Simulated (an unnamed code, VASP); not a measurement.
# SnS (puckered SnS monolayer) in two plane-wave programs

One calculation is typed for both programs; each brings its own data sets. How far apart do they land? Of the first pair: The structure shown is the start of the unnamed-code relaxation below; VASP solves that cell, so the two are compared at the walk's first step.

Main program and level: unnamed code; plane waves, with VASP 6.6.1 beside it; PBE with D3(BJ).

## Step 1: The structure

The cell holds 4 atoms: 2 Sn and 2 S. Cell: a = 4.300 Å, b = 4.080 Å, c = 36.238 Å, α = 90.0°, β = 90.0°, γ = 90.0°. Vacuum lies along c.

## Step 2: unnamed code: relaxation, PBE with D3(BJ)

The unnamed code runs on its default PAW (the set named soft_2) files.

The two programs are compared at the cell with which this relaxation starts, whose forces are those of its first step.

Contents of input.yaml:

```yaml
crystal:
  lattice:
    - [4.3, 0.0, 0.0]
    - [0.0, 4.08, 0.0]
    - [0.0, 0.0, 36.2376000003]
  atoms:
    - { symbol: Sn, position: [0.06, 0.0, 0.4636068614] }
    - { symbol: S, position: [0.44, 0.5, 0.466366426] }
    - { symbol: S, position: [0.94, 0.0, 0.533633574] }
    - { symbol: Sn, position: [0.56, 0.5, 0.5363931386] }
  periodic: [true, true, false]
kpoints:
  mp_grid: { grid: [8, 8, 1] }
hamiltonian:
  xc: pbe
  dispersion: d3bj
scf:
  occupations: { method: fermi_dirac, width: 0.05 }
  convergence: { dr2_threshold: 1.0e-09 }
relax:
  f_tol: 0.004
  max_steps: 90
  cell: {}
output:
  write_potential: true
  write_density: true
  volumetric_format: npy
```

Run with:

```
$ dft run input.yaml --threads 4 --pin off --max-ram 8192MiB --backend cpu --events-out ev --progress --plain --runs-dir out
```

Numbers of over 12 decimals in the logs are rounded to 6 here.

What it wrote:

```text
Warning: relax.cell: scf.convergence.dr2_threshold = 1e-9 eV is looser than the 2.50455619898e-10 eV advised for a relaxation that steers and ends on the stress (1e-10 eV for each atom of the cell: 4, times the square of relax.cell.stress_2d_tol = 0.05 N/m over 12.6 Å (the atoms' height at the walk's start and 5 Å past either face), 3.956e-2 GPa, over a crystal's default 0.05). What an SCF threshold leaves in a stress goes as its square root, and in the free energy as the threshold itself, and one threshold admits the most on a small cell: [figures from the program's tests cut] Set scf.convergence.dr2_threshold to 2.50455619898e-10 eV or tighter. [rest of the remark cut]
Engine: dft, aarch64-unknown-linux-gnu
Pseudopotentials: kind: paw
Pseudopotential: Sn, paw, valence charge 14, recommended cutoff 420 eV (normal), Sn.paw
Pseudopotential: S, paw, valence charge 6, recommended cutoff 420 eV (normal), S.paw
Functional definition: PBE
  parameter kappa = 0.804
  parameter beta = 0.066725
  exchange = pbe_x(kappa = kappa, mu = beta*pi^2/3)
  correlation = pbe_c(beta = beta)
Crystal: 4 atoms, lattice volume = 635.752 Å³
Basis set: ecut = 420 eV, 12427 PW (Γ), exchange–correlation on 60×60×486 points (8 copies of the dense FFT grid, shifted against one another)
Bands: 24, of which v1, the nominal top of the filled ones, is band 20 counted from 1 (19 counted from 0)
Symmetry: 4 space group operations
Space group: Pmn21 (ITA 31), of the structure as read, at distance tolerance 8.6e-5 Å
k-points: 25 of 64 (time reversal used)
Non-local potential: Sn, projectors of the file, l = 0: 2, l = 1: 2, l = 2: 2, l = 3: 2
Non-local potential: S, projectors of the file, l = 0: 2, l = 1: 2, l = 2: 2
PAW form: soft (Blöchl's): semilocal exchange-correlation on the pseudo side does not see the compensation charge
PAW one-centre angular grid: Sn, 590 points (default); XC on 64 Gauss nodes
PAW one-centre angular grid: S, 110 points (default); XC on 64 Gauss nodes
Initial density: superposition of atomic densities (neutral atoms: chi_scale 0, normalization atom), corrected by the library's trained network
Initial wavefunctions: pseudopotential atomic-orbital guess
Functional: x = pbe(κ = 0.804, μ = 0.219515), c = pbe(β = 0.066725)
SCF iter   1: F=—  HF=-13854.916623 eV  |F-HF|=—  |Δ(HF+E_count)|=         —  Δρ=8.77e-4  dr2=8.78e-3  ethr=1.77e-3  ⟨swp⟩=12.1  Hψ=4243  notcnv=0
preconditioner: auto → Resta (q_TF=auto, 1.721 Å⁻¹)  ε∞=1.6  [insulator: Δε(μ)=1.509 eV  Ē_g=8.278 eV  σ=0.050 eV  W_gap=1.00  n_scr=58 (ndim 8)  ℏωp=6.6 eV  f_vac=0.801  D(μ)=0.00/eV (n_scr^D=0)  ε∞_Penn≈1.6  vacuum switching on, ρ_ref=5.0e-3 e/Å³]
SCF iter   2: F=—  HF=-13854.913922 eV  |F-HF|=—  |Δ(HF+E_count)|=   2.70e-3  Δρ=4.25e-4  dr2=1.64e-3  ethr=2.19e-5  ⟨swp⟩=3.0  Hψ=1473  notcnv=0
SCF iter   3: F=—  HF=-13854.913884 eV  |F-HF|=—  |Δ(HF+E_count)|=   3.82e-5  Δρ=1.83e-4  dr2=2.74e-4  ethr=4.09e-6  ⟨swp⟩=3.6  Hψ=1325  notcnv=0
SCF iter   4: F=—  HF=-13854.914036 eV  |F-HF|=—  |Δ(HF+E_count)|=   1.52e-4  Δρ=4.85e-5  dr2=2.23e-5  ethr=6.86e-7  ⟨swp⟩=2.9  Hψ=1277  notcnv=0
SCF iter   5: F=—  HF=-13854.914116 eV  |F-HF|=—  |Δ(HF+E_count)|=   8.01e-5  Δρ=1.86e-5  dr2=3.25e-6  ethr=5.58e-8  ⟨swp⟩=2.9  Hψ=1243  notcnv=0
SCF iter   6: F=—  HF=-13854.914204 eV  |F-HF|=—  |Δ(HF+E_count)|=   8.81e-5  Δρ=6.89e-6  dr2=4.43e-7  ethr=8.13e-9  ⟨swp⟩=3.6  Hψ=1300  notcnv=0
SCF iter   7: F=—  HF=-13854.914204 eV  |F-HF|=—  |Δ(HF+E_count)|=   3.50e-8  Δρ=1.55e-6  dr2=1.76e-8  ethr=1.11e-9  ⟨swp⟩=3.6  Hψ=1325  notcnv=0
SCF iter   8: F=-13854.914204 eV  HF=-13854.914204 eV  |F-HF|=2.55e-9  |Δ(HF+E_count)|=   2.69e-8  Δρ=3.11e-7  dr2=5.90e-10  ethr=2.50e-12  ⟨swp⟩=10.1  Hψ=5551  notcnv=0
SCF 1 converged in 8 iterations: F = -13854.914204 eV  dr2 = 5.90e-10
  greatest PAW one-centre occupation: 0.992 electrons in one spin orbital (limit 2), on the Sn atom at site 0 (counted from 0), in its partial waves of l = 2
relax step   1: F+E_penalty+E_count = -13854.91420396 eV  Δ(F+E_penalty+E_count) = +0.000e0 eV  max|allowed force component| = 6.266e-1 eV/Å  Δτ_max = 0.0000 Å  P = +1.928 N/m  Ω = 635.752 Å³  fix = [c, alpha, beta]  reactions: c +0.000 N/m  (8 SCF iters, accepted)
[...]
relax step   6: F+E_penalty+E_count = -13855.08631376 eV  Δ(F+E_penalty+E_count) = -2.832e-4 eV  max|allowed force component| = 7.665e-3 eV/Å  Δτ_max = 0.0040 Å  P = +0.038 N/m  Ω = 642.985 Å³  energy of the carried Pulay correction = -2.217e-4 eV  fix = [c, alpha, beta]  reactions: c +0.000 N/m  (7 SCF iters, accepted)
[...]
relax step   7: F+E_penalty+E_count = -13855.08637644 eV  Δ(F+E_penalty+E_count) = -6.267e-5 eV  max|allowed force component| = 1.663e-3 eV/Å  Δτ_max = 0.0018 Å  P = -0.007 N/m  Ω = 643.759 Å³  energy of the carried Pulay correction = -2.452e-4 eV  fix = [c, alpha, beta]  reactions: c +0.000 N/m  (6 SCF iters, accepted)
[...]
relax step   8: F+E_penalty+E_count = -13855.08660132 eV  Δ(F+E_penalty+E_count) = -2.249e-4 eV  max|allowed force component| = 1.780e-3 eV/Å  Δτ_max = 0.0000 Å  P = -0.008 N/m  Ω = 643.759 Å³  fix = [c, alpha, beta]  reactions: c +0.000 N/m  stress off target by 1.89e-2 N/m on what of the cell is left free  SCF on the basis re-selected at this cell (its energy is not comparable with the rows above)  (5 SCF iters)
basis re-selected at this cell: Δ(F+E_penalty+E_count) = -2.249e-4 eV, ΔP = -0.002 N/m vs the last step (what re-selecting the basis moved, of the pressure what is left beyond the Pulay correction that the steps carried, after the strain that the cell walked since its last selection, with what the two solves' SCF thresholds leave and, on support functions, any second-order correction that the steps lacked; it is no m [...]
SCF converged after 5 iterations
Free energy (F): -13855.086601 eV
Harris-Foulkes:  -13855.086601 eV  (|F-HF|=3.14e-9)
Internal energy: -13855.086601 eV  (E = F + TS)
E sigma→0 (E₀):  -13855.086601 eV
Fermi energy:    -3.887334 eV
--- Per-component energies (eV) ---
  E_band       = -702.821706
  E_kinetic    = 581.939023
  E_local      = -62511.848294  (includes V_loc(G=0)·N_el)
  E_nonlocal   = -8.445038
  E_hartree    = 31156.196751
  E_xc         = -959.226131
  E_vxc        = -365.851085  (∫ρ·V_xc dr)
  E_paw        = -9467.455518  (= ΣΔE_a)
  E_vpaw       = -711.010963  (= ΣTr[D̂ρ^β])
  E_aug_tail   = 0.000002  (compensation charges beyond the density's cutoff)
  E_ewald      = 27354.649927
  E_disp       = -0.897323  (pairwise vdW)
  E_smearing   = -0.000000  (= −TS)
  E_closure    = -0.000000  (closes the sum)
  Σ components = -13855.086601   (vs F -13855.086601, Δ=0.00e0)
--- Forces (eV/Å), atoms counted from 1 ---
  atom   1  Sn    -0.00040502     0.00000000     0.00178021
  atom   2  S      0.00040526    -0.00000000     0.00054847
  atom   3  S      0.00040526    -0.00000000    -0.00054847
  atom   4  Sn    -0.00040502     0.00000000    -0.00178021
  max |Σ_I F_I| component: 4.63e-7 eV/Å
--- 2D stress c σ (N/m, compression-positive) ---
        0.002181       0.000000       0.000000
        0.000000      -0.018885       0.000000
        0.000000       0.000000       0.000000
  P = ½ c Tr σ = -0.0084 N/m
--- Band table (eV; the first three rows and the last of 25) ---
  k-point 0: bands = [... 16 lower, -7.5529, -6.2674, -6.1782, -4.7327, -2.9408, -1.3997, -0.9969, -0.7252]
  k-point 1: bands = [... 16 lower, -7.4311, -6.2478, -5.9443, -4.8294, -2.8045, -1.2471, -1.0838, -0.9434]
  k-point 2: bands = [... 16 lower, -7.1114, -6.1993, -5.4888, -5.1074, -2.4111, -2.3288, -1.2974, -1.0365]
  k-point 24: bands = [... 16 lower, -7.7726, -7.7726, -5.9849, -5.9849, -1.1740, -1.1740, -0.3798, -0.3798]
  the weakly bound empty levels are not read free of the cell's end (no_gap_told)
--- Relaxed structure (7 steps of the walk, 7 accepted, 1 SCFs on fresh bases) ---
  F+E_penalty+E_count = -13855.08660132 eV   max|allowed force component| = 1.780e-3 eV/Å   (the final SCF, on the basis selected at the relaxed cell)
  cell:  # Å, volume = 643.7588 Å³
    - [4.380291, 0.0, 0.0]
    - [0.0, 4.055653, 0.0]
    - [0.0, 0.0, 36.2376000003]
  atoms:
    - { symbol: Sn, position: [0.049185, 0, 0.459323] }
    - { symbol: S, position: [0.450815, 0.5, 0.470049] }
    - { symbol: S, position: [0.950815, 0, 0.529951] }
    - { symbol: Sn, position: [0.549185, 0.5, 0.540677] }
```

Run time: 63 s. Hardware: 4 threads of Arm Neoverse V2, shared host; peak memory 1 GiB.

## Step 3: VASP: single point, PBE with D3(BJ), start cell, pair 1

The same cell, functional, mesh and smearing now go to VASP, with its own data sets.

Lines of VASP's logs that name or quote its potential files are left out.

Contents of INCAR:

```
SYSTEM = SnS
PREC = Accurate
ENCUT = 400
EDIFF = 1E-06
NELM = 120
ISMEAR = -1
SIGMA = 0.05
LREAL = .FALSE.
ALGO = Normal
GGA = PE
IVDW = 12
NBANDS = 26
LORBIT = 11
LWAVE = .FALSE.
LCHARG = .FALSE.
ISIF = 2
LDIPOL = .TRUE.
IDIPOL = 3
DIPOL = 0.5 0.5 0.5
LVHAR = .TRUE.
LASPH = .TRUE.
GGA_COMPAT = .FALSE.
EFERMI = MIDGAP
NELMDL = -8
KPAR = 2
```

Contents of POSCAR:

```
SnS
1.0
    4.3000000000      0.0000000000      0.0000000000
    0.0000000000      4.0800000000      0.0000000000
    0.0000000000      0.0000000000     36.2376000000
Sn S
2 2
Direct
    0.0600000000      0.0000000000      0.4636068614
    0.5600000000      0.5000000000      0.5363931386
    0.4400000000      0.5000000000      0.4663664260
    0.9400000000      0.0000000000      0.5336335740
```

Contents of KPOINTS:

```
Automatic mesh
0
Gamma
8 8 1
0 0 0
```

Potentials, in the order of the species: Sn_d and S (PBE family, release 64).

Run with:

```
$ mpirun -np 2 vasp_std
```

What it wrote:

```text
[banner, memory and clock lines left out]
running    2 mpi-ranks, on    1 nodes
 distrk:  each k-point on    1 cores,    2 groups
 distr:  one band on    1 cores,    1 groups

 POSCAR found type information on POSCAR SnS
 POSCAR found :  2 types and       4 ions
 LDA part: xc-table for (Slater+PW92), standard interpolation
 POSCAR, INCAR and KPOINTS ok, starting setup
 FFT: planning ... GRIDC
 FFT: planning ... GRID_SOFT
 FFT: planning ... GRID
 WAVECAR not read
 entering main loop
       N       E                     dE             d eps       ncg     rms          rms(c)
DAV:   1     0.249611667175E+03    0.24961E+03   -0.15227E+04  1740   0.948E+02
DAV:   2     0.171510304657E+02   -0.23246E+03   -0.22902E+03  1592   0.242E+02
DAV:   3    -0.170365974053E+02   -0.34188E+02   -0.34039E+02  1672   0.101E+02
DAV:   4    -0.181335816127E+02   -0.10970E+01   -0.10912E+01  1610   0.222E+01
DAV:   5    -0.181658626179E+02   -0.32281E-01   -0.32233E-01  1778   0.385E+00
DAV:   6    -0.181669150059E+02   -0.10524E-02   -0.10523E-02  1846   0.661E-01
DAV:   7    -0.181669297518E+02   -0.14746E-04   -0.14746E-04  1976   0.780E-02
DAV:   8    -0.181669300482E+02   -0.29640E-06   -0.29610E-06  1494   0.112E-02    0.883E+00
DAV:   9    -0.174130446207E+02    0.75389E+00   -0.20076E+00  1768   0.761E+00    0.602E+00
DAV:  10    -0.174100968839E+02    0.29477E-02   -0.64094E-01  1642   0.338E+00    0.160E+00
DAV:  11    -0.173925375511E+02    0.17559E-01   -0.11474E-01  1772   0.194E+00    0.440E-01
DAV:  12    -0.173900106224E+02    0.25269E-02   -0.13106E-02  1646   0.621E-01    0.149E-01
DAV:  13    -0.173897683205E+02    0.24230E-03   -0.66672E-04  1782   0.152E-01    0.774E-02
DAV:  14    -0.173891280900E+02    0.64023E-03   -0.56730E-04  1848   0.893E-02    0.365E-02
[...]
DAV:  19    -0.173897838049E+02   -0.10547E-03   -0.44855E-06  1364   0.767E-03    0.338E-03
DAV:  20    -0.173899154249E+02   -0.13162E-03   -0.44656E-06  1264   0.594E-03    0.264E-03
DAV:  21    -0.173899484140E+02   -0.32989E-04   -0.12392E-06  1316   0.291E-03    0.204E-03
DAV:  22    -0.173899831752E+02   -0.34761E-04   -0.13686E-06  1122   0.315E-03    0.119E-03
DAV:  23    -0.173899900747E+02   -0.68995E-05   -0.17958E-07  1216   0.151E-03    0.727E-04
DAV:  24    -0.173899969450E+02   -0.68703E-05   -0.24087E-07  1094   0.129E-03    0.170E-04
DAV:  25    -0.173899987977E+02   -0.18527E-05   -0.34482E-08  1192   0.626E-04    0.225E-04
DAV:  26    -0.173899995022E+02   -0.70451E-06   -0.79503E-09  1022   0.337E-04
   1 F= -.18264497E+02 E0= -.18264497E+02  d E =-.296001E-07
```

(Part 1 of 2 ends here.)

[Lines on the potential files, build, host, timing and source positions are cut from VASP's logs without a mark.]

[Logs are printed without paths, hosts, clocks, repeated set-up lines and the standing remarks that a program may print on its own settings, such as how far it seeks lower states.]

[Hosts, paths, dates, database ids (printed as entryN), source tags and the programs' standing remarks are cut or masked in the printed files.]

[VASP runs that did not converge can be left out without a line of their own.]
